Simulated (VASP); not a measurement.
All values below come from PBEsol GGA, VASP's PBE PAW potentials (set 64) (plane waves; VASP 6.6.1).

A VASP calculation is set up with these files.

**INCAR**
```
ALGO=Normal
EDIFF=1E-6
EDIFFG=-0.02
ENCUT=620
GGA=PS
IBRION=2
ISIF=3
ISMEAR=0
LASPH=T
LCHARG=F
LREAL=F
LWAVE=F
NELM=100
NSW=40
PREC=Accurate
SIGMA=0.05
SYSTEM=Be2C
```

KPOINTS:
```
Automatic mesh
0
Gamma
9 9 9
0 0 0
```

POSCAR:
```
Be2C
1.0
  0.0000000000   2.1585273664   2.1585273664
  2.1585273664   0.0000000000   2.1585273664
  2.1585273664   2.1585273664   0.0000000000
Be C
2 1
Cart
  1.0792636832   1.0792636832   1.0792636832
  3.2377910496   3.2377910496   3.2377910496
  0.0000000000   0.0000000000   0.0000000000
```

POTCAR, in this order: Be C (PBE.64 set). Program: vasp_std.

Question: What will the output report for the number of irreducible k-points (NKPTS), largest plane-wave count, number of space-group operations, FFT grid (NGX, NGY, NGZ)?

Answer: 
The number of irreducible k-points (NKPTS) is 35 and the largest plane-wave count comes out as 725. The number of space-group operations comes out as 48. The FFT grid (NGX, NGY, NGZ) comes out as 28 × 28 × 28.

The compound is Be2C in the antifluorite structure. It was relaxed first.
